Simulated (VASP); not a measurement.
Level of theory: r2SCAN meta-GGA, VASP's PBE PAW potentials (set 64) (plane waves; VASP 6.6.1).

A VASP calculation is set up with these files.

INCAR:
```
! general
SYSTEM =LaP
PREC   =Accurate
ENCUT  =480   ! plane-wave cut-off (eV)
LREAL  =.False.
LASPH  =.True.   ! aspherical one-centre terms

! electronic loop
EDIFF  =1E-7   ! SCF stop (eV)
NELM   =100   ! most electronic steps
ALGO   =Normal   ! blocked Davidson
LMAXMIX=6
LMIXTAU=.True.

! smearing
ISMEAR =1   ! Methfessel-Paxton
SIGMA  =0.1   ! width (eV)

! functional
METAGGA=R2SCAN

! ions
IBRION =2
NSW    =40
ISIF   =3
EDIFFG =-0.01
PSTRESS=50   ! kbar

! output
LWAVE  =.False.
LCHARG =.False.
```

### POSCAR
```
LaP
1
    3.5766606746     0.0000000000    -0.0000000000
    0.0000000000     3.5766606746    -0.0000000000
   -0.0000000000     0.0000000000     3.5766606746
La P
1 1
Direct
  0.0000000000   0.0000000000   0.0000000000
  0.5000000000   0.5000000000   0.5000000000
```

### KPOINTS
```
Automatic mesh
0
Gamma
10 10 10
0 0 0
```

POTCAR, in this order: La P (PBE.64 set). Program: vasp_std.

Estimate the energy per atom (σ→0), band gap (on the k-mesh).

```
Item                                                        Result
------------------------  ----------------------------------------
energy per atom (σ→0)                              -20746 meV/atom
band gap (on the k-mesh)  none (metal, semimetal or under 0.01 eV)
```

OSZICAR:
```
...
DAV:  19    -0.414916477825E+02   -0.45191E-04   -0.21862E-05  2180   0.554E-02    0.166E-02
DAV:  20    -0.414916497044E+02   -0.19219E-05   -0.23608E-05  1972   0.547E-02    0.716E-03
DAV:  21    -0.414916507195E+02   -0.10151E-05   -0.75684E-06  2564   0.290E-02    0.507E-03
DAV:  22    -0.414916510164E+02   -0.29689E-06   -0.29859E-07  1840   0.494E-03    0.466E-03
DAV:  23    -0.414916513569E+02   -0.34049E-06   -0.59645E-08  1348   0.456E-03    0.376E-03
DAV:  24    -0.414916519111E+02   -0.55419E-06   -0.73654E-08  1264   0.404E-03    0.251E-03
DAV:  25    -0.414916518970E+02    0.14091E-07   -0.31309E-08  1220   0.432E-03
   1 F= -.40063769E+02 E0= -.40063718E+02  d E =-.400638E+02
```

The structure was generated: LaP was put into the CsCl type (Pm-3m), which need not be its known phase. It was relaxed first under an external pressure of 5 GPa. With PSTRESS set, F and E0 in the last line of OSZICAR include the PV term; the energy in the table doesn't.
